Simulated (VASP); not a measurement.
# C₂H₂S, self-consistent run: which settings are enough?

C₂H₂S, molecule in box, 5 atoms in the cell. PBE; PAW potentials C, S, H (PBE set). VASP 6.6.1. The cell is changed on purpose: last atom moved by 0.04 Å along z.

Wanted: energy within 10 meV/atom; forces within 0.05 eV/Å.

What the run is for: forces.

POSCAR:
```
H2C2S
1.0
   14.0000000000      0.0000000000      0.0000000000
    0.0000000000     11.0000000000      0.0000000000
    0.0000000000      0.0000000000     10.0000000000
C S H
2 1 2
Direct
    0.4309035700      0.4394681800      0.5059700000
    0.5164392900      0.4502227300      0.5083900000
    0.6363107100      0.4525954500      0.5141200000
    0.3551892900      0.4311590900      0.5036000000
    0.6466678600      0.5726590900      0.4966800000
```

The series start from Plane-wave cutoff (eV): 520; Precision mode (PREC): Accurate; Electronic threshold (eV): 1e-6; Bands in all (NBANDS): 21; Aspherical gradient terms in the spheres (LASPH): yes; Projection operators (LREAL): Auto, ROPT -0.00025; Electronic algorithm: ALGO=Normal; Placing of the Fermi level (EFERMI): EFERMI=MIDGAP; Support grid and gradient cutoff: ADDGRID=False GGA_COMPAT=False; Density mixing: defaults. Each series keeps the choices made before it, and each single choice may use up half of a tolerance.

## Plane-wave cutoff (eV)

| Plane-wave cutoff (eV) | Energy less reference (meV/atom) | Forces, largest deviation (eV/Å) | SCF iterations | Time (s) |
|---|---|---|---|---|
| 400 | 3 | 0.040 | 28 | 52 |
| 460 | 3 | 0.017 | 28 | 64 |
| 520 | 3 | 0.011 | 28 | 98 |
| 600 | 2 | 0.008 | 28 | 92 |
| 720 (reference) | 0 | 0.000 | 28 | 142 |

## Precision mode (PREC)

| Precision mode (PREC) | Energy less reference (meV/atom) | Forces, largest deviation (eV/Å) | SCF iterations |
|---|---|---|---|
| Low | 0 | 0.007 | 28 |
| Normal | 0 | 0.004 | 28 |
| Accurate (reference) | 0 | 0.000 | 28 |

## Electronic threshold (eV)

| Electronic threshold (eV) | Energy less reference (meV/atom) | Forces, largest deviation (eV/Å) | SCF iterations |
|---|---|---|---|
| 0.001 | 2 | 0.049 | 14 |
| 0.0001 | 0 | 0.001 | 24 |
| 1e-5 | 0 | 0.001 | 27 |
| 1e-6 | 0 | 0.000 | 28 |
| 1e-7 | 0 | 0.000 | 33 |
| 1e-8 (reference) | 0 | 0.000 | 36 |

## Bands in all (NBANDS)

| Bands in all (NBANDS) | Energy less reference (meV/atom) | Forces, largest deviation (eV/Å) | SCF iterations | Time (s) |
|---|---|---|---|---|
| 9 | 0 | 0.001 | 24 | 7.9 |
| 10 | 0 | 0.001 | 24 | 8.2 |
| 12 | 2 | 0.047 | 15 | 5.6 |
| 14 | 0 | 0.001 | 25 | 10 |
| 21 | 0 | 0.001 | 24 | 15 |
| 34 (reference) | 0 | 0.000 | 23 | 17 |

## Aspherical gradient terms in the spheres (LASPH)

| Aspherical gradient terms in the spheres (LASPH) | Energy less reference (meV/atom) | Forces, largest deviation (eV/Å) | SCF iterations | Time (s) |
|---|---|---|---|---|
| yes | 0 | 0.000 | 25 | 10 |
| no | 4 | 0.066 | 24 | 8.7 |

## Projection operators (LREAL)

| Projection operators (LREAL) | Energy less reference (meV/atom) | Forces, largest deviation (eV/Å) | SCF iterations | Time (s) |
|---|---|---|---|---|
| Auto, ROPT -0.005 | 1 | 0.216 | 25 | 10 |
| Auto, ROPT -0.002 | 1 | 0.052 | 25 | 9.3 |
| Auto, ROPT -0.001 | 0 | 0.044 | 25 | 9.8 |
| Auto, ROPT -0.0005 | 0 | 0.005 | 25 | 14 |
| Auto, ROPT -0.00025 | 0 | 0.004 | 25 | 10 |
| Auto, ROPT -0.0001 | 0 | 0.001 | 25 | 13 |
| False (reference) | 0 | 0.000 | 25 | 10 |

## Electronic algorithm

| Electronic algorithm | Energy less reference (meV/atom) | Forces, largest deviation (eV/Å) | SCF iterations | Time (s) |
|---|---|---|---|---|
| ALGO=Normal | 0 | 0.000 | 25 | 14 |
| ALGO=Fast | 0 | 0.002 | 23 | 9.1 |
| ALGO=VeryFast | 0 | 0.008 | 25 | 12 |
| ALGO=All ISEARCH=1 | 0 | 0.008 | 17 | 7.3 |
| ALGO=All ISEARCH=0 | 0 | 0.008 | 17 | 7.4 |
| ALGO=Damped TIME=0.4 | 0 | 0.011 | 22 | 7.5 |
| ALGO=Damped TIME=0.1 | 0 | 0.021 | 38 | 12 |

## Placing of the Fermi level (EFERMI)

| Placing of the Fermi level (EFERMI) | Energy less reference (meV/atom) | Forces, largest deviation (eV/Å) | SCF iterations | Time (s) |
|---|---|---|---|---|
| EFERMI=MIDGAP | 0 | 0.000 | 17 | 7.3 |
| EFERMI=LEGACY | 0 | 0.000 | 17 | 7.0 |

## Support grid and gradient cutoff

| Support grid and gradient cutoff | Energy less reference (meV/atom) | Forces, largest deviation (eV/Å) | SCF iterations | Time (s) |
|---|---|---|---|---|
| ADDGRID=False GGA_COMPAT=False | 0 | 0.000 | 17 | 7.3 |
| ADDGRID=True GGA_COMPAT=False | 0 | 0.008 | 17 | 9.2 |
| ADDGRID=False GGA_COMPAT=True | 0 | 0.000 | 17 | 6.9 |

## Question

The rows run from the loosest to the tightest (no order: aspherical gradient terms in the spheres, electronic algorithm, placing of the Fermi level, support grid and gradient cutoff). For each series: choose the loosest value from which every tighter one stays within half of the tolerance; where there is no order, keep the first row unless others stay within half of the tolerance and take at least 30 % less time, and then take the fastest.

## Answer

- Plane-wave cutoff (eV): 460
- Precision mode (PREC): Low
- Electronic threshold (eV): 0.0001
- Bands in all (NBANDS): 14
- Aspherical gradient terms in the spheres (LASPH): yes
- Projection operators (LREAL): Auto, ROPT -0.0005
- Electronic algorithm: ALGO=All ISEARCH=1
- Placing of the Fermi level (EFERMI): EFERMI=MIDGAP
- Support grid and gradient cutoff: ADDGRID=False GGA_COMPAT=False

- Bands in all (NBANDS): all of these runs have EDIFF = 0.0001, as chosen above, so part of the differences may be unfinished self-consistency or another electronic state.
- Projection operators (LREAL): the chosen value ran slower here than the next tighter one.

## All choices together

| Input | Energy less reference (meV/atom) | Forces, largest deviation (eV/Å) | Time (s) |
|---|---|---|---|
| the program's defaults (naive) | 7 | 0.075 | 14 |
| chosen settings | 2 | 0.019 | 7.3 |
| reference settings throughout | 0 | 0.000 | 192 |

The tolerance is met.

## The input

INCAR:
```
SYSTEM = H2C2S
GGA      = PE             ! functional
ISMEAR   = 0              ! smearing method
SIGMA    = 0.03           ! smearing width, eV
LWAVE    = .False.        ! write WAVECAR
LCHARG   = .False.        ! write CHGCAR
ISIF     = 0              ! what is computed and relaxed
PREC     = Low            ! precision mode
LASPH    = .True.         ! aspherical terms in the spheres
LREAL    = Auto         
ALGO     = All            ! electronic algorithm
EDIFF    = 1E-4           ! SCF threshold, eV
NELM     = 120            ! most SCF steps
GGA_COMPAT= .False.      
ENCUT    = 460            ! plane-wave cutoff, eV
EFERMI   = MIDGAP       
NELMDL   = -8           
NBANDS   = 14             ! bands
ROPT     = -0.0005 -0.0005 -0.0005
ISEARCH  = 1            
ADDGRID  = .False.       
```

KPOINTS:
```
k-points
0
Gamma
  1 1 1
```

Commands:
```
cat potpaw_PBE.64/C/POTCAR potpaw_PBE.64/S/POTCAR potpaw_PBE.64/H/POTCAR > POTCAR
mpirun -np 1 vasp_gam > vasp.out
```

The chosen input took VASP 6.6.1 7.3 s on 1 core (Intel Xeon 6975P-C (Granite Rapids)), a shared host.

## An input that fails: mixing far too strong

The electronic loop stops at its limit of 63 steps.

Changes against the starting input:
```
- NELM = 120
+ NELM = 63
+ IMIX = 1
+ AMIX = 2.0
+ BMIX = 0.0001
```
